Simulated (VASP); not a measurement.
Computed with PBE GGA, VASP's PBE PAW potentials (set 64) (plane waves; VASP 6.6.1).

A VASP calculation is set up with these files.

**POSCAR**
```
Ni(211) slab
1.0
  6.0897982416   0.0000000000   0.0000000000
  0.0000000000   2.4861497873   0.0000000000
  0.0000000000   0.0000000000  29.3365187463
Ni
20
Cartesian
  5.0748298381   0.6215374468   7.8502177244
  1.0149684035   1.8646123405   8.5679063190
  3.0448991208   0.6215374468   9.2855949136
  5.0748298381   1.8646123405  10.0032835082
  1.0149684035   0.6215374468  10.7209721028
  3.0448991208   1.8646123405  11.4386606974
  5.0748298381   0.6215374468  12.1563492920
  1.0149684035   1.8646123405  12.8740378866
  3.0448991208   0.6215374468  13.5917264812
  5.0748298381   1.8646123405  14.3094150758
  1.0149684035   0.6215374468  15.0271036705
  3.0448991208   1.8646123405  15.7447922651
  5.0748298381   0.6215374468  16.4624808597
  1.0149684035   1.8646123405  17.1801694543
  3.0448991208   0.6215374468  17.8978580489
  5.0748298381   1.8646123405  18.6155466435
  1.0149684035   0.6215374468  19.3332352381
  3.0448991208   1.8646123405  20.0509238327
  5.0748298381   0.6215374468  20.7686124273
  1.0149684035   1.8646123405  21.4863010219
```

**INCAR**
```
SYSTEM=Ni(211) slab
PREC=Normal; ENCUT=400; LREAL=Auto
LASPH=.TRUE.
EDIFF=1E-5; NELM=100; NELMIN=4
ALGO=Normal; LMAXMIX=4
ISMEAR=1; SIGMA=0.1
GGA=PE
MAGMOM=0.8 0.8 0.8 0.8 0.8 0.8 0.8 0.8 0.8 0.8 0.8 0.8 0.8 0.8 0.8 0.8 0.8 0.8 0.8 0.8
ISPIN=2
IBRION=2; NSW=120; ISIF=2
EDIFFG=-0.03
LWAVE=.TRUE.; LCHARG=.FALSE.; LORBIT=10
DIPOL=0.5 0.5 0.5
LDIPOL=.TRUE.; IDIPOL=3
```

### KPOINTS
```
Automatic mesh
0
Gamma
5 11 1
0 0 0
```

POTCAR, in this order: Ni (PBE.64 set). Program: vasp_std.

The resulting files:

OSZICAR:
```
...
       N       E                     dE             d eps       ncg     rms          rms(c)
DAV:   1    -0.105217110667E+03   -0.82389E-02   -0.66530E+00  9216   0.711E+00    0.834E-01
DAV:   2    -0.105307193161E+03   -0.90082E-01   -0.18174E-01 10824   0.641E+00    0.534E+00
DAV:   3    -0.105224867765E+03    0.82325E-01   -0.13690E-01 10096   0.621E+00    0.115E+00
DAV:   4    -0.105247982417E+03   -0.23115E-01   -0.76407E-02 11176   0.355E+00    0.315E+00
DAV:   5    -0.105230857079E+03    0.17125E-01   -0.67574E-02 10440   0.338E+00    0.155E+00
DAV:   6    -0.105224783347E+03    0.60737E-02   -0.13099E-02 10280   0.174E+00    0.297E-01
DAV:   7    -0.105225170989E+03   -0.38764E-03   -0.29036E-03 12168   0.695E-01    0.376E-01
DAV:   8    -0.105224939355E+03    0.23163E-03   -0.18440E-03 10000   0.630E-01    0.308E-01
DAV:   9    -0.105224720375E+03    0.21898E-03   -0.93480E-04  9984   0.538E-01    0.169E-01
DAV:  10    -0.105224732512E+03   -0.12137E-04   -0.59125E-04 10712   0.394E-01    0.224E-01
DAV:  11    -0.105224615637E+03    0.11688E-03   -0.32721E-04 10000   0.308E-01    0.120E-01
DAV:  12    -0.105224614273E+03    0.13641E-05   -0.12827E-04  9904   0.170E-01    0.930E-02
DAV:  13    -0.105224598496E+03    0.15777E-04   -0.58533E-05  7040   0.119E-01    0.430E-02
DAV:  14    -0.105224619097E+03   -0.20601E-04   -0.19840E-05  5624   0.634E-02    0.345E-02
DAV:  15    -0.105224621859E+03   -0.27618E-05   -0.11483E-05  5376   0.544E-02
   5 F= -.10522462E+03 E0= -.10522780E+03  d E =-.157443E-01  mag=    13.1048
       N       E                     dE             d eps       ncg     rms          rms(c)
DAV:   1    -0.105189080779E+03    0.35538E-01   -0.29288E+01  9216   0.150E+01    0.177E+00
DAV:   2    -0.105570916909E+03   -0.38184E+00   -0.85232E-01 10632   0.137E+01    0.100E+01
DAV:   3    -0.105234743283E+03    0.33617E+00   -0.51316E-01 10240   0.134E+01    0.293E+00
DAV:   4    -0.105302571526E+03   -0.67828E-01   -0.33191E-01 11136   0.731E+00    0.575E+00
DAV:   5    -0.105255258462E+03    0.47313E-01   -0.26654E-01 10456   0.674E+00    0.337E+00
DAV:   6    -0.105225644219E+03    0.29614E-01   -0.63213E-02 10120   0.381E+00    0.755E-01
DAV:   7    -0.105226338955E+03   -0.69474E-03   -0.12924E-02 11056   0.154E+00    0.730E-01
DAV:   8    -0.105225810632E+03    0.52832E-03   -0.81500E-03 10008   0.131E+00    0.676E-01
DAV:   9    -0.105224599797E+03    0.12108E-02   -0.46130E-03 10040   0.116E+00    0.322E-01
DAV:  10    -0.105225034583E+03   -0.43479E-03   -0.29137E-03 10928   0.852E-01    0.571E-01
DAV:  11    -0.105224184716E+03    0.84987E-03   -0.22673E-03 10016   0.822E-01    0.244E-01
DAV:  12    -0.105224387262E+03   -0.20255E-03   -0.95241E-04 11640   0.455E-01    0.314E-01
DAV:  13    -0.105224153527E+03    0.23374E-03   -0.55105E-04 10200   0.391E-01    0.119E-01
DAV:  14    -0.105224245738E+03   -0.92211E-04   -0.17247E-04 10512   0.184E-01    0.105E-01
DAV:  15    -0.105224240922E+03    0.48154E-05   -0.86982E-05  9480   0.143E-01
   6 F= -.10522424E+03 E0= -.10522754E+03  d E =-.153634E-01  mag=    13.1047
       N       E                     dE             d eps       ncg     rms          rms(c)
DAV:   1    -0.105221416810E+03    0.28289E-02   -0.73261E+00  9216   0.748E+00    0.854E-01
DAV:   2    -0.105317666701E+03   -0.96250E-01   -0.18484E-01 11240   0.649E+00    0.591E+00
DAV:   3    -0.105228653207E+03    0.89013E-01   -0.15305E-01 10184   0.613E+00    0.762E-01
DAV:   4    -0.105241510175E+03   -0.12857E-01   -0.37348E-02 12448   0.278E+00    0.197E+00
DAV:   5    -0.105237573458E+03    0.39367E-02   -0.40541E-02 10160   0.276E+00    0.175E+00
DAV:   6    -0.105230424809E+03    0.71486E-02   -0.14978E-02 10016   0.162E+00    0.250E-01
DAV:   7    -0.105231083971E+03   -0.65916E-03   -0.25609E-03 11208   0.695E-01    0.458E-01
DAV:   8    -0.105230646359E+03    0.43761E-03   -0.20250E-03  9968   0.667E-01    0.290E-01
DAV:   9    -0.105231156645E+03   -0.51029E-03   -0.15475E-03 10392   0.640E-01    0.446E-01
DAV:  10    -0.105230563661E+03    0.59298E-03   -0.11349E-03 10256   0.590E-01    0.105E-01
DAV:  11    -0.105230660318E+03   -0.96657E-04   -0.29460E-04 13248   0.243E-01    0.161E-01
DAV:  12    -0.105230604413E+03    0.55905E-04   -0.13086E-04 10008   0.193E-01    0.667E-02
DAV:  13    -0.105230619289E+03   -0.14877E-04   -0.42240E-05  6720   0.958E-02    0.704E-02
DAV:  14    -0.105230626060E+03   -0.67711E-05   -0.32513E-05  5608   0.847E-02
   7 F= -.10523063E+03 E0= -.10523388E+03  d E =-.217485E-01  mag=    13.1051
       N       E                     dE             d eps       ncg     rms          rms(c)
DAV:   1    -0.105232020820E+03   -0.14015E-02   -0.15929E+00  9224   0.352E+00    0.324E-01
DAV:   2    -0.105244388936E+03   -0.12368E-01   -0.30064E-02 13136   0.205E+00    0.214E+00
DAV:   3    -0.105235425271E+03    0.89637E-02   -0.36023E-02 10088   0.250E+00    0.950E-01
DAV:   4    -0.105236270270E+03   -0.84500E-03   -0.14299E-02 10208   0.164E+00    0.947E-01
DAV:   5    -0.105234075110E+03    0.21952E-02   -0.43948E-03  9944   0.103E+00    0.271E-01
DAV:   6    -0.105233966772E+03    0.10834E-03   -0.96188E-04 10960   0.414E-01    0.129E-01
DAV:   7    -0.105234108625E+03   -0.14185E-03   -0.50359E-04 10480   0.345E-01    0.247E-01
DAV:   8    -0.105233920073E+03    0.18855E-03   -0.44698E-04  9960   0.368E-01    0.925E-02
DAV:   9    -0.105233984798E+03   -0.64724E-04   -0.27461E-04 10376   0.272E-01    0.159E-01
DAV:  10    -0.105233898758E+03    0.86039E-04   -0.21083E-04 10192   0.236E-01    0.683E-02
DAV:  11    -0.105233887139E+03    0.11619E-04   -0.38909E-05  6192   0.103E-01    0.330E-02
DAV:  12    -0.105233881218E+03    0.59209E-05   -0.11452E-05  5256   0.441E-02
   8 F= -.10523388E+03 E0= -.10523713E+03  d E =-.325516E-02  mag=    13.1045
       N       E                     dE             d eps       ncg     rms          rms(c)
DAV:   1    -0.105233421583E+03    0.46556E-03   -0.93148E-01  9216   0.269E+00    0.246E-01
DAV:   2    -0.105238814047E+03   -0.53925E-02   -0.14703E-02 12944   0.140E+00    0.138E+00
DAV:   3    -0.105235897135E+03    0.29169E-02   -0.17947E-02  9968   0.179E+00    0.849E-01
DAV:   4    -0.105235878938E+03    0.18197E-04   -0.95996E-03 10344   0.132E+00    0.724E-01
DAV:   5    -0.105234614587E+03    0.12644E-02   -0.23884E-03  9976   0.749E-01    0.210E-01
DAV:   6    -0.105234545585E+03    0.69002E-04   -0.52212E-04 11008   0.311E-01    0.959E-02
DAV:   7    -0.105234592322E+03   -0.46738E-04   -0.26668E-04 10728   0.245E-01    0.182E-01
DAV:   8    -0.105234484272E+03    0.10805E-03   -0.23995E-04 10112   0.272E-01    0.709E-02
DAV:   9    -0.105234520925E+03   -0.36653E-04   -0.17079E-04 10128   0.199E-01    0.142E-01
DAV:  10    -0.105234452664E+03    0.68261E-04   -0.12836E-04  9704   0.182E-01    0.291E-02
DAV:  11    -0.105234454430E+03   -0.17660E-05   -0.10238E-05  5368   0.461E-02
   9 F= -.10523445E+03 E0= -.10523770E+03  d E =-.382837E-02  mag=    13.1032
       N       E                     dE             d eps       ncg     rms          rms(c)
DAV:   1    -0.105234295601E+03    0.15706E-03   -0.88318E-01  9216   0.262E+00    0.239E-01
DAV:   2    -0.105239357592E+03   -0.50620E-02   -0.15225E-02 12864   0.140E+00    0.131E+00
DAV:   3    -0.105236979233E+03    0.23784E-02   -0.18253E-02 10088   0.178E+00    0.881E-01
DAV:   4    -0.105236479380E+03    0.49985E-03   -0.81173E-03 10152   0.129E+00    0.631E-01
DAV:   5    -0.105235544506E+03    0.93487E-03   -0.20463E-03 10168   0.742E-01    0.247E-01
DAV:   6    -0.105235415813E+03    0.12869E-03   -0.46967E-04 10448   0.354E-01    0.987E-02
DAV:   7    -0.105235491372E+03   -0.75559E-04   -0.30122E-04 10832   0.242E-01    0.208E-01
DAV:   8    -0.105235376439E+03    0.11493E-03   -0.31598E-04 10016   0.279E-01    0.774E-02
DAV:   9    -0.105235391468E+03   -0.15029E-04   -0.94263E-05  9448   0.131E-01    0.817E-02
DAV:  10    -0.105235378553E+03    0.12915E-04   -0.58141E-05  7528   0.120E-01    0.441E-02
DAV:  11    -0.105235387651E+03   -0.90977E-05   -0.19714E-05  5312   0.652E-02
  10 F= -.10523539E+03 E0= -.10523863E+03  d E =-.933221E-03  mag=    13.1025
```

**OUTCAR**
```
------------------------ aborting loop because EDIFF is reached ----------------------------------------
  FORCE on cell =-STRESS in cart. coord.  units (eV):
  Direction    XX          YY          ZZ          XY          YZ          ZX
  --------------------------------------------------------------------------------------
  Total       -3.6261107     -4.4444398     -1.6797804      0.0000000      0.0000000     -0.0562829
  in kB      -13.0801543    -16.0320419     -6.0593259      0.0000000      0.0000000     -0.2030245
  external PRESSURE =     -11.7238407 kB  Pullay stress =       0.0000000 kB
  volume of cell :      444.16
      direct lattice vectors                 reciprocal lattice vectors
     6.089798242  0.000000000  0.000000000     0.164209053  0.000000000  0.000000000
     0.000000000  2.486149787  0.000000000     0.000000000  0.402228379  0.000000000
     0.000000000  0.000000000 29.336518746     0.000000000  0.000000000  0.034087207
 POSITION                                       TOTAL-FORCE (eV/Angst)
 -----------------------------------------------------------------------------------
      5.10628      0.62154      7.95120         0.006103      0.000000      0.001084
      1.00908      1.86461      8.58575         0.016007      0.000000      0.003972
      3.02870      0.62154      9.21781        -0.003749      0.000000      0.003185
      5.05313      1.86461     10.00617         0.013525      0.000000      0.005398
      1.02351      0.62154     10.71887        -0.013872     -0.000000      0.001617
      3.04274      1.86461     11.41910         0.018280      0.000000     -0.012916
      5.07037      0.62154     12.15654        -0.005880      0.000000     -0.000836
      1.01350      1.86461     12.86239        -0.020391     -0.000000     -0.003672
      3.04480      0.62154     13.58631        -0.007622      0.000000      0.015967
      5.07583      1.86461     14.31045         0.002600      0.000000      0.024396
      1.01397      0.62154     15.02607        -0.002600     -0.000000     -0.024396
      3.04499      1.86461     15.75021         0.007622      0.000000     -0.015967
      5.07630      0.62154     16.47413         0.020391      0.000000      0.003672
      1.01943      1.86461     17.17998         0.005880      0.000000      0.000836
      3.04705      0.62154     17.91742        -0.018280      0.000000      0.012916
      5.06629      1.86461     18.61765         0.013872      0.000000     -0.001617
      1.03667      0.62154     19.33035        -0.013525      0.000000     -0.005398
      3.06110      1.86461     20.11870         0.003749      0.000000     -0.003185
      5.08072      0.62154     20.75077        -0.016007      0.000000     -0.003972
      0.98352      1.86461     21.38532        -0.006103      0.000000     -0.001084
 -----------------------------------------------------------------------------------
    total drift:                                0.000000      0.000000     -0.000000
  FREE ENERGIE OF THE ION-ELECTRON SYSTEM (eV)
  ---------------------------------------------------
  free  energy   TOTEN  =      -105.2353876510 eV

  energy  without entropy=     -105.2451272137  energy(sigma->0) =     -105.23863417

 total charge

# of ion       s       p       d       tot
------------------------------------------
    1        0.491   0.322   8.333   9.147
    2        0.497   0.403   8.300   9.200
    3        0.489   0.424   8.304   9.217
    4        0.501   0.509   8.316   9.327
    5        0.495   0.495   8.314   9.304
    6        0.494   0.492   8.308   9.294
    7        0.499   0.500   8.311   9.309
    8        0.498   0.497   8.312   9.308
    9        0.496   0.496   8.308   9.300
   10        0.497   0.497   8.311   9.305
   11        0.497   0.497   8.311   9.305
   12        0.496   0.496   8.308   9.300
   13        0.498   0.497   8.312   9.308
   14        0.499   0.500   8.311   9.309
   15        0.494   0.492   8.308   9.294
   16        0.495   0.495   8.314   9.304
   17        0.501   0.509   8.316   9.327
   18        0.489   0.424   8.304   9.217
   19        0.497   0.403   8.300   9.200
   20        0.491   0.322   8.333   9.147
--------------------------------------------------
tot          9.916   9.271 166.236 185.424

 magnetization (x)

# of ion       s       p       d       tot
------------------------------------------
    1       -0.002  -0.016   0.761   0.743
    2       -0.005  -0.024   0.751   0.723
    3       -0.007  -0.025   0.700   0.668
    4       -0.007  -0.026   0.684   0.651
    5       -0.007  -0.026   0.700   0.667
    6       -0.006  -0.026   0.700   0.667
    7       -0.006  -0.025   0.669   0.637
    8       -0.006  -0.026   0.668   0.636
    9       -0.007  -0.026   0.689   0.656
   10       -0.007  -0.025   0.663   0.630
   11       -0.007  -0.025   0.663   0.630
   12       -0.007  -0.026   0.689   0.656
   13       -0.006  -0.026   0.668   0.636
   14       -0.006  -0.025   0.669   0.637
   15       -0.006  -0.026   0.700   0.667
   16       -0.007  -0.026   0.700   0.667
   17       -0.007  -0.026   0.684   0.651
   18       -0.007  -0.025   0.700   0.668
   19       -0.005  -0.024   0.751   0.723
   20       -0.002  -0.016   0.761   0.743
--------------------------------------------------
tot         -0.122  -0.491  13.969  13.357

 reached required accuracy - stopping structural energy minimisation
```
(Selected blocks of OUTCAR.)

### CONTCAR
```
Ni(211) slab
   1.00000000000000
     6.0897982415999996    0.0000000000000000    0.0000000000000000
     0.0000000000000000    2.4861497873000000    0.0000000000000000
     0.0000000000000000    0.0000000000000000   29.3365187463000012
  Ni
    20
Direct
     0.8384967029587381    0.2500000000000000    0.2710341591929941
     0.1657003746206263    0.7500000000000000    0.2926643149796260
     0.4973394653397881    0.2500000000000000    0.3142095617033826
     0.8297700245579828    0.7500000000000000    0.3410824376251300
     0.1680700656628200    0.2500000000000000    0.3653764398398039
     0.4996461498406081    0.7500000000000000    0.3892451042340240
     0.8326010070707996    0.2500000000000000    0.4143823371233832
     0.1664253759340886    0.7500000000000000    0.4384429301523965
     0.4999842617230632    0.2500000000000000    0.4631193915694044
     0.8334972481716150    0.7500000000000000    0.4878032266116242
     0.1665027518283849    0.2500000000000000    0.5121967733883760
     0.5000157382769368    0.7500000000000000    0.5368806084305956
     0.8335746240659114    0.2500000000000000    0.5615570698476036
     0.1673989929292003    0.7500000000000000    0.5856176628766169
     0.5003538501593918    0.2500000000000000    0.6107548957659760
     0.8319299343371800    0.7500000000000000    0.6346235601601963
     0.1702299754420173    0.2500000000000000    0.6589175623748698
     0.5026605346602120    0.7500000000000000    0.6857904382966175
     0.8342996253793735    0.2500000000000000    0.7073356850203739
     0.1615032970412619    0.7500000000000000    0.7289658408070058
```

The cell is a thin slab with vacuum, built from Ni (fcc): (211) face.
